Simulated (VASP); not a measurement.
Method: PBEsol GGA, VASP's PBE PAW potentials (set 64) (plane waves; VASP 6.6.1).

Input for VASP

**INCAR**
```
# general
SYSTEM   =  SnS2
PREC     =  Accurate
ENCUT    =  300
LREAL    =  .FALSE.
LASPH    =  .TRUE.

# electronic loop
EDIFF    =  1E-6
NELM     =  100
ALGO     =  Normal
LMAXMIX  =  4

# smearing
ISMEAR   =  -1
SIGMA    =  0.05

# functional
GGA      =  PS

# ions
ISIF     =  2

# output
LWAVE    =  .FALSE.
LCHARG   =  .FALSE.
```

POSCAR:
```
SnS2
1.0
  3.6114230000   0.0000000000   0.0000000000
 -1.8057120000   3.1275840000   0.0000000000
  0.0000000000   0.0000000000  16.9362990000
Sn S
1 2
Direct
  0.0000000000   0.0000000000   0.5000000000
  0.3333330000   0.6666670000   0.5866870000
  0.6666670000   0.3333330000   0.4133130000
```

### KPOINTS
```
kpoints
0
G
11 11 1
0 0 0
```

POTCAR, in this order: Sn_d S (PBE.64 set). Program: vasp_std.

The cell holds a wide vacuum, so values per volume refer to the whole cell.

Task: What does the run give for the energy per atom (σ→0)?

Result: 
```json
{
 "energy per atom (σ→0)": "-4.742 eV/atom"
}
```

### OSZICAR
```
...
DAV:  14    -0.142251045366E+02   -0.31474E-04   -0.67561E-06   640   0.119E-02    0.534E-03
DAV:  15    -0.142251400942E+02   -0.35558E-04   -0.91521E-06   616   0.148E-02    0.635E-03
DAV:  16    -0.142251511465E+02   -0.11052E-04   -0.50455E-07   640   0.836E-03    0.399E-03
DAV:  17    -0.142251726706E+02   -0.21524E-04   -0.69356E-07   563   0.373E-03    0.291E-03
DAV:  18    -0.142251762800E+02   -0.36094E-05   -0.15282E-07   573   0.262E-03    0.189E-03
DAV:  19    -0.142251801011E+02   -0.38211E-05   -0.93947E-08   501   0.150E-03    0.888E-04
DAV:  20    -0.142251809862E+02   -0.88508E-06   -0.24592E-08   553   0.645E-04
   1 F= -.14225181E+02 E0= -.14225181E+02  d E =-.237760E-07
```

The cell is a sheet with vacuum, built from a generated structure.
